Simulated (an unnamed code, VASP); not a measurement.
# C ((9,9) graphene nanotube bundle) in two plane-wave programs

One calculation is typed for both programs; each brings its own data sets. How far apart do they land? Of the first pair: The structure shown is the start of the unnamed-code relaxation below; VASP solves that cell, so the two are compared at the walk's first step.

Program: the unnamed code. Level of theory: plane waves, with VASP 6.6.1 beside it; PBE with D4. Results are calculated unless marked as measured.

## 1. Starting point

The cell holds 108 atoms: 108 C. Cell: a = 15.506 Å, b = 15.506 Å, c = 7.380 Å, α = 90.0°, β = 90.0°, γ = 120.0°. It derives from C (graphene). Graphene sheet (a = 2.46 A) rolled into an (9,9) tube of diameter 12.21 A, 3 periods, hexagonal bundle with 3.3 A between walls; (so at first; earlier steps may have moved the atoms), displaced by a Gaussian of 0.02 A. The structure's axis is c.

## 2. The unnamed code: relaxation, PBE with D4

The unnamed code runs on its default PAW (the set named soft_2) files.

The two programs are compared at the cell with which this relaxation starts, whose forces are those of its first step.

The input, input.yaml:

```yaml
crystal:
  lattice:
    - [15.50642, 0.0, 0.0]
    - [-7.75321, 13.42896, 0.0]
    - [0.0, 0.0, 7.38]
  atoms:
    - { symbol: C, position: [0.41636, 0.05099, 0.16889] }
    - { symbol: C, position: [0.43638, 0.10551, 0.99946] }
    - { symbol: C, position: [0.45164, 0.20309, 0.00272] }
    - { symbol: C, position: [0.45437, 0.24856, 0.16428] }
    - { symbol: C, position: [0.43613, 0.33116, 0.16892] }
    - { symbol: C, position: [0.41591, 0.36379, 0.00037] }
    - { symbol: C, position: [0.36246, 0.41582, 0.33423] }
    - { symbol: C, position: [0.3288, 0.43308, 0.1667] }
    - { symbol: C, position: [0.24836, 0.45248, 0.16788] }
    - { symbol: C, position: [0.20412, 0.45388, 0.00077] }
    - { symbol: C, position: [0.10426, 0.43559, 0.00052] }
    - { symbol: C, position: [0.05252, 0.41861, 0.17059] }
    - { symbol: C, position: [0.94821, 0.36564, 0.16734] }
    - { symbol: C, position: [0.89422, 0.32952, 0.33277] }
    - { symbol: C, position: [0.79617, 0.24984, 0.33494] }
    - { symbol: C, position: [0.74977, 0.20416, 0.17078] }
    - { symbol: C, position: [0.6712, 0.1073, 0.16556] }
    - { symbol: C, position: [0.63332, 0.05222, 0.99715] }
    - { symbol: C, position: [0.58239, 0.9469, 0.99826] }
    - { symbol: C, position: [0.56404, 0.89798, 0.16305] }
    - { symbol: C, position: [0.54694, 0.79841, 0.16201] }
    - { symbol: C, position: [0.54527, 0.74854, 0.99748] }
    - { symbol: C, position: [0.56504, 0.67009, 0.00455] }
    - { symbol: C, position: [0.5828, 0.63525, 0.16743] }
    - { symbol: C, position: [0.63709, 0.58354, 0.16804] }
    - { symbol: C, position: [0.66887, 0.56415, 0.99784] }
    - { symbol: C, position: [0.74851, 0.54563, 0.99754] }
    - { symbol: C, position: [0.79634, 0.5468, 0.17111] }
    - { symbol: C, position: [0.89338, 0.56176, 0.16635] }
    - { symbol: C, position: [0.94582, 0.58224, 0.9993] }
[... 72 atom lines left out ...]
    - { symbol: C, position: [0.05345, 0.63768, 0.66467] }
    - { symbol: C, position: [0.10456, 0.66817, 0.83544] }
    - { symbol: C, position: [0.20258, 0.74889, 0.83398] }
    - { symbol: C, position: [0.24972, 0.79865, 0.99944] }
    - { symbol: C, position: [0.32934, 0.89411, 0.99325] }
    - { symbol: C, position: [0.35988, 0.94578, 0.83524] }
kpoints:
  mp_grid: { grid: [1, 1, 2] }
hamiltonian:
  xc: pbe
  dispersion: d4
scf:
  occupations: { method: gaussian, width: 0.025 }
output:
  forces: true
relax:
  f_tol: 0.05
  max_steps: 150
  cell: {}
```

Launch:

```sh
dft run input.yaml --threads 4 --pin off --max-ram 8192MiB --backend cpu --events-out ev --progress --plain --runs-dir out
```

Numbers of over 12 decimals in the logs are rounded to 6 here.

Output:

```text
Engine: dft, aarch64-unknown-linux-gnu
Pseudopotentials: kind: paw
Pseudopotential: C, paw, valence charge 4, recommended cutoff 420 eV (normal), C.paw
Functional definition: PBE
  parameter kappa = 0.804
  parameter beta = 0.066725
  exchange = pbe_x(kappa = kappa, mu = beta*pi^2/3)
  correlation = pbe_c(beta = beta)
Crystal: 108 atoms, lattice volume = 1536.775 Å³
Basis set: ecut = 420 eV, 30037 PW (Γ), exchange–correlation on 216×216×100 points (8 copies of the dense FFT grid, shifted against one another)
Bands: 324, of which v1, the nominal top of the filled ones, is band 216 counted from 1 (215 counted from 0)
Symmetry: 1 space group operations
Space group: P1 (ITA 1), of the structure as read, at distance tolerance 1.2e-4 Å
k-points: 2
Non-local potential: C, projectors of the file, l = 0: 2, l = 1: 2, l = 2: 1
PAW form: soft (Blöchl's): semilocal exchange-correlation on the pseudo side does not see the compensation charge
PAW one-centre angular grid: C, 110 points (default); XC on 64 Gauss nodes
Initial density: superposition of atomic densities (neutral atoms: chi_scale 0, normalization atom), corrected by the library's trained network
Initial wavefunctions: pseudopotential atomic-orbital guess
Functional: x = pbe(κ = 0.804, μ = 0.219515), c = pbe(β = 0.066725)
SCF iter   1: F=—  HF=-27106.860872 eV  |F-HF|=—  |Δ(HF+E_count)|=         —  Δρ=3.96e-3  dr2=5.34e-1  ethr=1.77e-3  ⟨swp⟩=7.5  Hψ=3258  notcnv=0  defer=170
preconditioner: auto → LDOS  [insulator: Δε(μ)=0.058 eV  Ē_g=15.196 eV  σ=0.025 eV  W_gap=0.90  n_scr=280 (ndim 8)  ℏωp=19.7 eV  f_vac=0.372  D(μ)=11.78/eV (n_scr^D=44)  ε∞_Penn≈2.7  β→1.0]
SCF iter   2: F=—  HF=-27106.906439 eV  |F-HF|=—  |Δ(HF+E_count)|=   4.56e-2  Δρ=3.13e-3  dr2=4.69e-1  ethr=1.24e-4  ⟨swp⟩=4.0  Hψ=1524  notcnv=0  defer=205
SCF iter   3: F=—  HF=-27106.782211 eV  |F-HF|=—  |Δ(HF+E_count)|=   1.24e-1  Δρ=5.16e-4  dr2=6.82e-3  ethr=1.09e-4  ⟨swp⟩=2.0  Hψ=775  notcnv=0  defer=205
SCF iter   4: F=—  HF=-27106.783589 eV  |F-HF|=—  |Δ(HF+E_count)|=   1.38e-3  Δρ=2.03e-4  dr2=9.76e-4  ethr=1.58e-6  ⟨swp⟩=2.0  Hψ=854  notcnv=0  defer=205
SCF iter   5: F=—  HF=-27106.783594 eV  |F-HF|=—  |Δ(HF+E_count)|=   5.36e-6  Δρ=9.79e-5  dr2=2.45e-4  ethr=2.26e-7  ⟨swp⟩=2.0  Hψ=772  notcnv=0  defer=205
SCF iter   6: F=—  HF=-27106.783579 eV  |F-HF|=—  |Δ(HF+E_count)|=   1.52e-5  Δρ=3.85e-5  dr2=4.55e-5  ethr=5.67e-8  ⟨swp⟩=2.0  Hψ=745  notcnv=0  defer=205
SCF iter   7: F=—  HF=-27106.782289 eV  |F-HF|=—  |Δ(HF+E_count)|=   1.29e-3  Δρ=1.81e-5  dr2=9.18e-6  ethr=1.05e-8  ⟨swp⟩=2.5  Hψ=931  notcnv=0  defer=205
SCF iter   8: F=—  HF=-27106.782289 eV  |F-HF|=—  |Δ(HF+E_count)|=   2.22e-7  Δρ=8.00e-6  dr2=2.22e-6  ethr=2.13e-9  ⟨swp⟩=2.0  Hψ=804  notcnv=0  defer=205
SCF iter   9: F=—  HF=-27106.782290 eV  |F-HF|=—  |Δ(HF+E_count)|=   1.86e-7  Δρ=3.01e-6  dr2=4.58e-7  ethr=5.14e-10  ⟨swp⟩=2.0  Hψ=622  notcnv=0  defer=205
SCF iter  10: F=—  HF=-27106.782290 eV  |F-HF|=—  |Δ(HF+E_count)|=   2.64e-7  Δρ=1.63e-6  dr2=1.13e-7  ethr=2.31e-11  ⟨swp⟩=4.0  Hψ=1850  notcnv=0
SCF iter  11: F=-27106.782290 eV  HF=-27106.782290 eV  |F-HF|=9.19e-9  |Δ(HF+E_count)|=   2.32e-8  Δρ=7.79e-7  dr2=2.20e-8  ethr=2.31e-11  ⟨swp⟩=3.5  Hψ=1540  notcnv=0
SCF 1 converged in 11 iterations: F = -27106.782290 eV  dr2 = 2.20e-8
  greatest PAW one-centre occupation: 0.689 electrons in one spin orbital (limit 2), on the C atom at site 49 (counted from 0), in its partial waves of l = 0
relax step   1: F+E_penalty+E_count = -27106.78228996 eV  Δ(F+E_penalty+E_count) = +0.000e0 eV  max|allowed force component| = 3.796e0 eV/Å  Δτ_max = 0.0000 Å  P = +1.526 GPa  Ω = 1536.775 Å³  (11 SCF iters, dr2 threshold 1.00e-7 eV, accepted)
Crystal: 108 atoms, lattice volume = 1479.741 Å³
Basis set: ecut = 420 eV, 29005 PW (Γ), exchange–correlation on 216×216×100 points (8 copies of the dense FFT grid, shifted against one another)
Initial density: handed on by an earlier stage of this run
Initial wavefunctions: those handed on with the density
SCF iter   1: F=—  HF=-27115.242874 eV  |F-HF|=—  |Δ(HF+E_count)|=         —  Δρ=4.15e-2  dr2=2.05e1  ethr=3.10e-3  ⟨swp⟩=5.0  Hψ=2391  notcnv=0  defer=147
preconditioner: auto → Resta (q_TF=auto, 2.222 Å⁻¹)  ε∞=2.8  [insulator: Δε(μ)=0.175 eV  Ē_g=14.971 eV  σ=0.025 eV  W_gap=1.00  n_scr=268 (ndim 8)  ℏωp=20.1 eV  f_vac=0.365  D(μ)=0.00/eV (n_scr^D=0)  ε∞_Penn≈2.8  vacuum switching on, ρ_ref=1.6e-2 e/Å³]
SCF iter   2: F=—  HF=-27109.612346 eV  |F-HF|=—  |Δ(HF+E_count)|=    5.63e0  Δρ=1.77e-2  dr2=2.14e0  ethr=3.10e-3  ⟨swp⟩=2.0  Hψ=1031  notcnv=0  defer=200
SCF iter   3: F=—  HF=-27109.104816 eV  |F-HF|=—  |Δ(HF+E_count)|=   5.08e-1  Δρ=3.96e-3  dr2=1.61e-1  ethr=4.95e-4  ⟨swp⟩=2.0  Hψ=786  notcnv=0  defer=200
SCF iter   4: F=—  HF=-27109.088085 eV  |F-HF|=—  |Δ(HF+E_count)|=   1.67e-2  Δρ=1.16e-3  dr2=4.28e-2  ethr=3.72e-5  ⟨swp⟩=2.5  Hψ=796  notcnv=0  defer=200
[...]
- { symbol: C, position: [0.441730, 0.105363, 1.000227] }
    - { symbol: C, position: [0.461805, 0.206752, 7.728938688291665e-5] }
    - { symbol: C, position: [0.461950, 0.253233, 0.166663] }
    - { symbol: C, position: [0.442373, 0.334873, 0.166486] }
    - { symbol: C, position: [0.423778, 0.369056, -0.000268678] }
    - { symbol: C, position: [0.370292, 0.422976, 0.332904] }
    - { symbol: C, position: [0.336344, 0.441855, 0.166155] }
    - { symbol: C, position: [0.255037, 0.461966, 0.165999] }
    - { symbol: C, position: [0.208693, 0.462110, -0.000733059] }
    - { symbol: C, position: [0.107446, 0.442535, -0.00083745] }
    - { symbol: C, position: [0.054652, 0.423940, 0.165777] }
    - { symbol: C, position: [0.947210, 0.370438, 0.165722] }
    - { symbol: C, position: [0.894372, 0.336476, 0.332378] }
    - { symbol: C, position: [0.792933, 0.255151, 0.332361] }
    - { symbol: C, position: [0.746452, 0.208805, 0.165705] }
    - { symbol: C, position: [0.664808, 0.107541, 0.165769] }
    - { symbol: C, position: [0.630631, 0.054755, 0.999159] }
    - { symbol: C, position: [0.576740, 0.947339, 0.999255] }
    - { symbol: C, position: [0.557880, 0.894513, 0.165989] }
    - { symbol: C, position: [0.537793, 0.793113, 0.166150] }
    - { symbol: C, position: [0.537641, 0.746630, 0.999568] }
    - { symbol: C, position: [0.557217, 0.664989, -0.000264035] }
    - { symbol: C, position: [0.575808, 0.630814, 0.166512] }
    - { symbol: C, position: [0.629295, 0.576888, 0.166676] }
[...]
- { symbol: C, position: [0.892120, 0.557317, 0.833751] }
    - { symbol: C, position: [0.944914, 0.575922, 0.667125] }
    - { symbol: C, position: [0.052364, 0.629452, 0.667179] }
    - { symbol: C, position: [0.105205, 0.663402, 0.833857] }
    - { symbol: C, position: [0.206639, 0.744734, 0.833855] }
    - { symbol: C, position: [0.253119, 0.791090, 1.000503] }
    - { symbol: C, position: [0.334780, 0.892341, 1.000455] }
    - { symbol: C, position: [0.368947, 0.945121, 0.833732] }
```

Elapsed: 3.8 min, on 4 threads of Arm Neoverse V1, shared host; peak memory 4.8 GiB.

## 3. VASP: single point, PBE with D4, start cell, pair 1

The same cell, functional, mesh and smearing now go to VASP, with its own data sets.

Lines of VASP's logs that name or quote its potential files are left out.

The input, INCAR:

```
SYSTEM = C
PREC = Accurate
ENCUT = 520
EDIFF = 1E-06
NELM = 120
ISMEAR = 0
SIGMA = 0.025
LREAL = Auto
ALGO = Normal
GGA = PE
IVDW = 13
NBANDS = 296
LORBIT = 11
LWAVE = .FALSE.
LCHARG = .FALSE.
ISIF = 2
LASPH = .TRUE.
GGA_COMPAT = .FALSE.
EFERMI = MIDGAP
KPAR = 2
```

The input, POSCAR:

```
C
1.0
   15.5064200000      0.0000000000      0.0000000000
   -7.7532100000     13.4289600000      0.0000000000
    0.0000000000      0.0000000000      7.3800000000
C
108
Direct
    0.4163573244      0.0509868225      0.1688888889
    0.4363771399      0.1055107767      0.9994579946
    0.4516391690      0.2030909318      0.0027235772
    0.4543690001      0.2485598289      0.1642818428
    0.4361311745      0.3311574388      0.1689159892
    0.4159069556      0.3637884095      0.0003658537
    0.3624577676      0.4158177551      0.3342276423
    0.3288026576      0.4330789577      0.1666937669
    0.2483585366      0.4524773326      0.1678861789
    0.2041158410      0.4538772921      0.0007723577
    0.1042606095      0.4355884596      0.0005149051
    0.0525184408      0.4186102274      0.1705962060
    0.9482139623      0.3656426112      0.1673441734
    0.8942187472      0.3295191884      0.3327642276
    0.7961713259      0.2498406429      0.3349457995
    0.7497746407      0.2041632412      0.1707859079
    0.6711996456      0.1072979590      0.1655555556
    0.6333244909      0.0522229570      0.9971544715
    0.5823926356      0.9469013237      0.9982655827
    0.5640377253      0.8979772075      0.1630487805
    0.5469367646      0.7984088120      0.1620054201
    0.5452696298      0.7485389784      0.9974796748
    0.5650396205      0.6700891208      0.0045528455
    0.5827972936      0.6352465120      0.1674254743
    0.6370901712      0.5835373700      0.1680352304
    0.6688678517      0.5641464417      0.9978455285
    0.7485066759      0.5456267648      0.9975338753
    0.7963399043      0.5468033265      0.1711111111
    0.8933829107      0.5617635319      0.1663550136
    0.9458238512      0.5822416628      0.9992953930
[... 72 atom lines left out ...]
    0.0534539213      0.6376815479      0.6646747967
    0.1045596626      0.6681678998      0.8354336043
    0.2025801854      0.7488889683      0.8339837398
    0.2497209998      0.7986471030      0.9994444444
    0.3293436783      0.8941124257      0.9932520325
    0.3598771881      0.9457768882      0.8352439024
```

The input, KPOINTS:

```
Automatic mesh
0
Gamma
1 1 2
0 0 0
```

PAW data sets: C (PBE family, release 64).

Launch:

```sh
mpirun -np 8 vasp_std
```

Output:

```text
[banner, memory and clock lines left out]
running    8 mpi-ranks, on    1 nodes
[...]
|                                                                             |
|           W    W    AA    RRRRR   N    N  II  N    N   GGGG   !!!           |
|           W    W   A  A   R    R  NN   N  II  NN   N  G    G  !!!           |
|           W    W  A    A  R    R  N N  N  II  N N  N  G       !!!           |
|           W WW W  AAAAAA  RRRRR   N  N N  II  N  N N  G  GGG   !            |
|           WW  WW  A    A  R   R   N   NN  II  N   NN  G    G                |
|           W    W  A    A  R    R  N    N  II  N    N   GGGG   !!!           |
|                                                                             |
|     For optimal performance we recommend to set                             |
|       NCORE = 2 up to number-of-cores-per-socket                            |
|     NCORE specifies how many cores store one orbital (NPAR=cpu/NCORE).      |
|     This setting can greatly improve the performance of VASP for DFT.       |
|     The default, NCORE=1 might be grossly inefficient on modern             |
|     multi-core architectures or massively parallel machines. Do your        |
|     Unfortunately you need to use the default for GW and RPA                |
|     calculations (for HF NCORE is supported but not extensively tested      |
|     yet).                                                                   |
|                                                                             |

 LDA part: xc-table for (Slater+PW92), standard interpolation
 POSCAR, INCAR and KPOINTS ok, starting setup
[...]
entering main loop
       N       E                     dE             d eps       ncg     rms          rms(c)
DAV:   1     0.267311647294E+04    0.26731E+04   -0.20392E+05  1184   0.129E+03
DAV:   2    -0.721790258858E+03   -0.33949E+04   -0.32337E+04  1576   0.305E+02
DAV:   3    -0.104736486681E+04   -0.32557E+03   -0.32166E+03  1400   0.935E+01
DAV:   4    -0.105665423596E+04   -0.92894E+01   -0.92437E+01  1544   0.176E+01
[...]
DAV:  20    -0.986957972086E+03   -0.12225E-04   -0.26071E-07   872   0.743E-04    0.309E-04
DAV:  21    -0.986957974245E+03   -0.21586E-05   -0.55411E-08   872   0.394E-04    0.172E-04
DAV:  22    -0.986957974633E+03   -0.38811E-06   -0.18243E-08   864   0.243E-04
   1 F= -.10013270E+04 E0= -.10013246E+04  d E =-.472351E-02
```

Hardware: 8 MPI ranks of AMD EPYC 9R45 (Zen 5), shared host.

Parts of OUTCAR (step 3):

```text
  FREE ENERGIE OF THE ION-ELECTRON SYSTEM (eV)
  ---------------------------------------------------
  free  energy   TOTEN  =     -1001.3270043630 eV

  energy  without entropy=    -1001.3222808551  energy(sigma->0) =    -1001.32464261
```

The run ends at a pressure of 1.78 GPa, with forces up to 4.7 eV/Å.

## 4. Comparison

Known differences besides the potentials themselves: the cutoff is 420 eV in the unnamed code and 520 eV in VASP (PREC = Accurate, projectors in real space). Total energies have different zeros and are not compared.

Forces on 9 of the 108 atoms, those with the largest forces and the largest differences (eV/Å; atoms numbered as in POSCAR):

```csv
atom,"unnamed code x, y, z","VASP x, y, z"
C28,"-1.065, -0.385, -2.844","-1.062, -0.390, -2.856"
C38,"-0.318, -0.495, -1.369","-0.304, -0.499, -1.381"
C40,"-1.459, 2.200, 2.364","-1.444, 2.205, 2.356"
C48,"-0.628, -0.466, -0.059","-0.645, -0.471, -0.068"
C49,"2.272, 1.700, -3.796","2.272, 1.708, -3.801"
C58,"-2.105, 2.923, 1.450","-2.116, 2.929, 1.451"
C74,"-0.137, -0.454, 3.097","-0.128, -0.463, 3.121"
C107,"-0.112, 0.676, 2.972","-0.105, 0.667, 2.971"
C108,"0.968, 1.931, -2.244","0.973, 1.936, -2.254"
```

The forces differ by 7.2 meV/Å r.m.s., which is 0.7 % of the r.m.s. force of 1.084 eV/Å (both taken over all components). Where the cell holds vacuum, a pressure given here is an average over it and none of the material.

[end of part 1 of 2]

[Lines on the potential files, build, host, timing and source positions are cut from VASP's logs without a mark.]

[Logs are printed without paths, hosts, clocks, repeated set-up lines and the standing remarks that a program may print on its own settings, such as how far it seeks lower states.]

[Hosts, paths, dates, database ids (printed as entryN), source tags and the programs' standing remarks are cut or masked in the printed files.]

[VASP runs that did not converge can be left out without a line of their own.]
